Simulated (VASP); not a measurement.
MnGe2 (relaxed from the AlB2 structure, space group P6/mmm): computed properties

All values below come from PBEsol GGA, VASP's PBE PAW potentials (set 64) (plane waves; VASP 6.6.1).

| Item | Value |
|---|---|
| space group | P6/mmm (191) |
| cell | a = b = 4.447 Å, c = 2.491 Å, α = β = 90.00°, γ = 120.00° |
| volume per atom | 14.22 Å³/atom |
| band gap (over mesh and band path) | none (metal, semimetal or under 0.01 eV) |
| density | 7.79 g/cm³ |

```
MnGe2
1.0
    4.44668     0.00000     0.00000
   -2.22334     3.85094     0.00000
    0.00000     0.00000     2.49119
Mn Ge
1 2
Cartesian
  0.00000   0.00000   0.00000
  0.00000   2.56729   1.24559
  2.22334   1.28364   1.24559
```

The structure was generated: MnGe2 was put into the AlB2 type (P6/mmm), which need not be its known phase. It was relaxed first, which changed the volume by -49 %. Symmetry was kept, so distortions that lower it aren't found. No magnetic moments were set on Mn, so a magnetic state with another cell and volume isn't ruled out.
